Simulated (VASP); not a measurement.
Output of a VASP run:

OSZICAR:
```
       N       E                     dE             d eps       ncg     rms          rms(c)
DAV:   1    -0.514447185996E+02   -0.51445E+02   -0.21903E-05   772   0.661E-02    0.456E-03
DAV:   2    -0.514447183033E+02    0.29625E-06   -0.74527E-06   761   0.195E-02    0.461E-03
DAV:   3    -0.514447179409E+02    0.36243E-06   -0.88112E-07   516   0.884E-03    0.364E-03
DAV:   4    -0.514447175102E+02    0.43066E-06   -0.72018E-07   524   0.108E-02
   1 F= -.51444718E+02 E0= -.51444718E+02  d E =-.299778E-12
```

**OUTCAR**
```
------------------------ aborting loop because EDIFF is reached ----------------------------------------
  FORCE on cell =-STRESS in cart. coord.  units (eV):
  Direction    XX          YY          ZZ          XY          YZ          ZX
  --------------------------------------------------------------------------------------
  Total       -4.5182254     -4.5182241     -1.9044415      0.0000007     -0.0000000      0.0000000
  in kB      -22.1839654    -22.1839590     -9.3505880      0.0000033     -0.0000000      0.0000000
  external PRESSURE =     -17.9061708 kB  Pullay stress =       0.0000000 kB
  volume of cell :      326.32
      direct lattice vectors                 reciprocal lattice vectors
     3.903561990  0.000000000  0.000000000     0.256176283  0.147903505  0.000000000
    -1.951781500  3.380583366  0.000000000     0.000000000  0.295806934  0.000000000
     0.000000000  0.000000000 24.727862020     0.000000000  0.000000000  0.040440213
 POSITION                                       TOTAL-FORCE (eV/Angst)
 -----------------------------------------------------------------------------------
      1.95178      1.12686      8.37312         0.000000      0.000000      0.007134
     -0.00000      2.25372     11.55917        -0.000000      0.000000      0.005506
      0.00000      0.00000      9.98496         0.000000      0.000000      0.021488
      0.00000      0.00000     14.74290         0.000000      0.000000     -0.021488
      1.95178      1.12686     13.16869         0.000000     -0.000000     -0.005506
     -0.00000      2.25372     16.35474        -0.000000     -0.000000     -0.007134
     -0.00000      2.25372      9.18548        -0.000000     -0.000000     -0.008075
      0.00000      0.00000     12.36393         0.000000      0.000000      0.000000
      1.95178      1.12686     15.54238        -0.000000      0.000000      0.008075
 -----------------------------------------------------------------------------------
    total drift:                                0.000000      0.000000      0.000000
  FREE ENERGIE OF THE ION-ELECTRON SYSTEM (eV)
  ---------------------------------------------------
  free  energy   TOTEN  =       -51.4447175102 eV

  energy  without entropy=      -51.4447175102  energy(sigma->0) =      -51.44471751

 total charge

# of ion       s       p       d       tot
------------------------------------------
    1        1.745   4.363   0.000   6.108
    2        1.747   4.388   0.000   6.135
    3        1.747   4.388   0.000   6.135
    4        1.747   4.388   0.000   6.135
    5        1.747   4.388   0.000   6.135
    6        1.745   4.363   0.000   6.108
    7        2.016   5.858   0.192   8.067
    8        2.019   5.865   0.203   8.087
    9        2.016   5.858   0.192   8.067
--------------------------------------------------
tot         16.529  43.859   0.587  60.975
```
(Selected blocks of OUTCAR.)

### POSCAR
```
CaF2(111) slab
1
    3.9035619896     0.0000000000     0.0000000000
   -1.9517815003     3.3805833659     0.0000000000
    0.0000000000     0.0000000000    24.7278620196
F Ca
6 3
Direct
  0.6666670000   0.3333330000   0.3386109169
  0.3333330000   0.6666670000   0.4674554849
  0.0000000000   0.0000000000   0.4037940334
  0.0000000000   0.0000000000   0.5962059666
  0.6666670000   0.3333330000   0.5325445151
  0.3333330000   0.6666670000   0.6613890831
  0.3333330000   0.6666670000   0.3714629136
  0.0000000000   0.0000000000   0.5000000000
  0.6666670000   0.3333330000   0.6285370864
```

**Question.** Write an INCAR and KPOINTS that could have produced this output.

**Answer.** One answer among several that fit: the input of the run itself, PBE GGA, plane waves, VASP's PBE PAW potentials (set 64).

KPOINTS:
```
Automatic mesh
0
Gamma
6 6 1
0 0 0
```

**INCAR**
```
LVHAR=.TRUE.
GGA=PE
NELM=100
LWAVE=.FALSE.
SIGMA=0.05
ALGO=Normal   # blocked Davidson
EDIFF=1E-6   # SCF stop (eV)
LCHARG=.FALSE.
IDIPOL=3
LASPH=.TRUE.
LREAL=.FALSE.   # projection in real space or not
LORBIT=11   # lm-projected
DIPOL=0.5 0.5 0.5
PREC=Normal
ISMEAR=0
SYSTEM=CaF2(111) slab
ENCUT=450   # plane-wave cut-off (eV)
NELMIN=4
LDIPOL=.TRUE.
```

POTCAR, in this order: F Ca_sv (PBE.64 set). Program: vasp_std. Read from the step before: WAVECAR.

At this cut-off the stress carries a Pulay error, which pulls relaxed volumes low.

The cell is a thin slab with vacuum, built from CaF2 (fluorite): (111) face.
